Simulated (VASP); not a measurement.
OSZICAR of a VASP run on HgS (zinc blende):

### OSZICAR
```
       N       E                     dE             d eps       ncg     rms          rms(c)
DAV:   1     0.118032077923E+03    0.11803E+03   -0.86847E+03  1246   0.124E+03
DAV:   2     0.455536157639E+01   -0.11348E+03   -0.10728E+03  1362   0.285E+02
DAV:   3    -0.674963900520E+00   -0.52303E+01   -0.52024E+01  1487   0.618E+01
DAV:   4    -0.721107275585E+00   -0.46143E-01   -0.46121E-01  1352   0.603E+00
DAV:   5    -0.721760852110E+00   -0.65358E-03   -0.65357E-03  1467   0.720E-01    0.902E+00
DAV:   6    -0.260672084897E+00    0.46109E+00   -0.99946E-01  1833   0.151E+01    0.696E+00
DAV:   7    -0.258409919984E+00    0.22622E-02   -0.17249E-01  1247   0.344E+00    0.352E+00
DAV:   8    -0.256691941908E+00    0.17180E-02   -0.17983E-02  1332   0.196E+00    0.280E-01
DAV:   9    -0.256218780207E+00    0.47316E-03   -0.24743E-03  1407   0.822E-01    0.950E-02
DAV:  10    -0.256265562903E+00   -0.46783E-04   -0.23463E-04  1292   0.150E-01    0.589E-02
DAV:  11    -0.256270044199E+00   -0.44813E-05   -0.16319E-05  1427   0.495E-02    0.481E-02
DAV:  12    -0.256276264251E+00   -0.62201E-05   -0.88316E-06  1272   0.284E-02    0.228E-03
DAV:  13    -0.256276237117E+00    0.27134E-07   -0.42304E-07   716   0.869E-03
   1 F= -.25627624E+00 E0= -.25633909E+00  d E =-.256276E+00
```

Which electronic solver shows in the log?

It is blocked Davidson (ALGO = Normal, or the opening steps of other solvers). The INCAR had ALGO = Normal.

Can the final energy be trusted as converged?

The run converged. It stopped with EDIFF = 1E-6, NELM = 100, NSW = 60 and EDIFFG = -0.01 after 1 ionic step (optB88-vdW, plane waves, VASP's PBE PAW potentials (set 64)).

The compound is HgS in the zinc blende structure, metacinnabar; cinnabar is the stable form. It was relaxed first, which changed the volume by +7 %. The start is the result of an earlier pass.
